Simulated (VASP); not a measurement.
Level of theory: PBE GGA, VASP's PBE PAW potentials (set 64) (plane waves; VASP 6.6.1).

VASP ran on this input.

**KPOINTS**
```
kpoints
0
G
  11 11 11
```

### INCAR
```
SYSTEM = HgSe
PREC = Accurate
ENCUT = 500
EDIFF = 1E-6
NELM = 100
ALGO = Normal
LREAL = .FALSE.
LASPH = .TRUE.
ISMEAR = 1
SIGMA = 0.1
GGA = PE
LMAXMIX = 6
LWAVE = .FALSE.
LCHARG = .FALSE.
IBRION = 2
ISIF = 3
NSW = 40
EDIFFG = -0.02
PSTRESS = 300
```

File POSCAR:
```
HgSe
1.0
  0.0000000000   2.8848084645   2.8848084645
  2.8848084645   0.0000000000   2.8848084645
  2.8848084645   2.8848084645   0.0000000000
Hg Se
1 1
Cart
  0.0000000000   0.0000000000   0.0000000000
  1.4424042322   1.4424042322   1.4424042322
```

POTCAR, in this order: Hg Se (PBE.64 set). Program: vasp_std.

Energy and stress use the plane-wave basis of the starting cell. Unless said otherwise, spin-orbit coupling is left out, though it shifts the bands of the heavy elements here.

Question: Predict the energy per atom (σ→0), volume per atom, band gap (on the k-mesh).

Answer: 
```json
{
 "energy per atom (σ→0)": "-1.474 eV/atom",
 "band gap (on the k-mesh)": "none (metal, semimetal or under 0.01 eV)",
 "volume_per_atom": "22.45 Å³/atom"
}
```

File OSZICAR:
```
...
       N       E                     dE             d eps       ncg     rms          rms(c)
DAV:   1    -0.294996984995E+01    0.24212E-01   -0.29436E-02  1536   0.239E+00    0.271E-01
DAV:   2    -0.294864113188E+01    0.13287E-02   -0.30005E-03  1541   0.976E-01    0.129E-01
DAV:   3    -0.294850077183E+01    0.14036E-03   -0.39043E-04  1576   0.238E-01    0.119E-01
DAV:   4    -0.294848903526E+01    0.11737E-04   -0.53020E-05  1576   0.826E-02    0.892E-03
DAV:   5    -0.294848717313E+01    0.18621E-05   -0.14126E-05  1581   0.672E-02    0.973E-03
DAV:   6    -0.294848749210E+01   -0.31897E-06   -0.19260E-06   808   0.174E-02
   4 F= 0.54581189E+01 E0= 0.54580691E+01  d E =-.104988E+00
```

The compound is HgSe in the zinc blende structure. In the last line of OSZICAR, F and E0 include the pressure-volume term, which the energy per atom leaves out. This run relaxes the crystal under an external pressure of 30 GPa, where the cell is hypothetical: real HgSe leaves zinc blende for denser structures at far lower pressure. Symmetry was kept, so distortions that lower it aren't found.
